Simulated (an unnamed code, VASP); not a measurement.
**BaPb in VASP and in the unnamed code**

```
Ba Pb
1.0
     0.00000    3.61849    3.61849
     3.61849    0.00000    3.61849
     3.61849    3.61849    0.00000
Ba Pb
1 1
Direct
  0.00000 0.00000 0.00000
  0.50000 0.50000 0.50000
```

The cell was built by a generator and needn't be a form met in nature.

Alike in both runs: task band structure; functional LDA; k mesh 5 × 5 × 5; occupations fermi-dirac, width 0.05 eV; no spin polarisation.

|  | VASP | unnamed code |
| --- | --- | --- |
| version | VASP 6.6.1 | unnamed code |
| potentials or method | VASP PAW LDA potentials, release 64 (Ba_sv, Pb_d) | unnamed-code PAW |
| plane-wave cutoff (eV) | 520 | 420 |
| valence electrons in the cell | 24 | 24 |

VASP gave:

- gap on the k mesh at the Fermi level (eV): none
- pressure (GPa): -2.0

Which values does the unnamed code return?

gap on the k mesh at the Fermi level (eV): none; pressure (GPa): -2.1.

A gap of «none» marks a metal or a gap that the smearing closes.

Caveats: spin-orbit coupling is left out, which moves the levels of the heavy elements; the PAW data sets come from PBE, with cores solved anew for the run's functional, which leaves a small shift of forces and pressure (unnamed code).

How long it took:

|  | VASP | unnamed code |
| --- | --- | --- |
| wall time | not given | 1.1 s |
| run on | 1 core | 2 threads |
| processor | Intel Xeon Platinum 8375C (Ice Lake) | AMD EPYC 9R45 (Zen 5) |
| launch command | `mpirun -np 1 vasp_std > vasp.out` | `dft run input.yaml --threads 2 --pin off --max-ram 5632MiB --backend cpu --events-out ev --progress --plain --runs-dir out` |

Each run was timed once on a shared host, so it is rough. A time includes anything else that the run computed. The unnamed code was a development build. These times show the scale of the cost.
